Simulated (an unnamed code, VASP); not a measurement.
## GeSb (an interface model): VASP beside the unnamed code

File INCAR:

```
SYSTEM = GeSb
  PREC = Accurate
  ENCUT = 520
  EDIFF = 1E-7
  ISMEAR = 0
  SIGMA = 0.04
  LREAL = .FALSE.
  LASPH = .TRUE.
  NELM = 100
  ALGO = Fast
  ISIF = 2
  LWAVE = .FALSE.
  LCHARG = .FALSE.
  LDIPOL = .TRUE.
  IDIPOL = 3
  DIPOL = 0.5 0.5 0.488
  GGA = PE
  IVDW = 12
  IBRION = 2
  NSW = 90
  EDIFFG = -0.006
```

File KPOINTS:

```
Automatic mesh
0
G
  12 12 1
  0 0 0
```

Contents of POSCAR:

```
GeSb
1.0
    4.0685005362      0.0000000000      0.0000000000
   -2.0342502681      3.5234248426      0.0000000000
    0.0000000000      0.0000000000     20.5300000000
Ge Sb
2 2
Selective dynamics
Direct
    0.3333330000      0.6666670000      0.3653190453  F F T
    0.6666670000      0.3333330000      0.3984413054  T T T
    0.3333330000      0.6666670000      0.5543107647  F F T
    0.6666670000      0.3333330000      0.6346809547  T T T
```

Input for the unnamed code:

```yaml
crystal:
  lattice:
    - [4.0685005362, 0.0, 0.0]
    - [-2.0342502681, 3.5234248426, 0.0]
    - [0.0, 0.0, 20.53]
  atoms:
    - { symbol: Ge, position: [0.333333, 0.666667, 0.3653190453] }
    - { symbol: Ge, position: [0.666667, 0.333333, 0.3984413054] }
    - { symbol: Sb, position: [0.333333, 0.666667, 0.5543107647] }
    - { symbol: Sb, position: [0.666667, 0.333333, 0.6346809547] }
basis:
  ecutwfc: 420
kpoints:
  mp_grid: { grid: [12, 12, 1] }
hamiltonian:
  xc: pbe
  dispersion: d3bj
  pseudopotentials: { kind: paw, paw: { folder: soft_1 } }
scf:
  occupations: { method: gaussian, width: 0.04 }
  n_extra_bands: 7
  max_iter: 160
output:
  forces: true
  eigenvalues: true
relax:
  adjacent_minimum: "off"
  f_tol: 0.006
  max_steps: 70
  constraints: [{ sites: [0, 2], fix: xy }]
efield:
  axis: 3
  dipole_correction: true
```

Alike in both runs: task relaxation of the atoms; functional PBE; dispersion D3(BJ); k mesh 12 × 12 × 1; occupations gaussian, width 0.04 eV; no spin polarisation.

|  | VASP | unnamed code |
| --- | --- | --- |
| version | VASP 6.6.1 | unnamed code |
| potentials or method | VASP PAW PBE potentials, release 64 (Ge_d, Sb) | scalar-relativistic, plane waves, PAW |
| plane-wave cutoff (eV) | 520 | 420 |
| valence electrons in the cell | 38 | 58 |

|  | VASP | unnamed code | unnamed code less VASP |
| --- | --- | --- | --- |
| gap on the k mesh at the Fermi level, each at its own relaxed structure (eV) | 0.19 | 0.19 | -0.002 |
| energy change over the relaxation (meV/atom) | -1 | -1 | +0.4 |

The two sets of potentials don't hold the same shells in valence. The unnamed code warned: «structure_snapped_to_symmetry».

Caveats: spin-orbit coupling is left out, which moves the levels of the heavy elements. Expect the measured gap to be larger: semilocal functionals such as PBE lack the derivative discontinuity.

How long it took:

|  | VASP | unnamed code |
| --- | --- | --- |
| wall time | not given | 30 s |
| run on | 1 core | 2 threads |
| processor | Intel Xeon 6975P-C (Granite Rapids) | Intel Xeon 6975P-C (Granite Rapids) |
| launch command | `mpirun -np 1 vasp_std > vasp.out` | `dft run input.yaml --threads 2 --pin off --max-ram 5120MiB --backend cpu --events-out ev --progress --plain --runs-dir out` |

Each time is that of a single run on a host shared with other jobs, which can slow it. The unnamed code's time covers its whole relaxation, of 5 steps. The unnamed code was a development build.
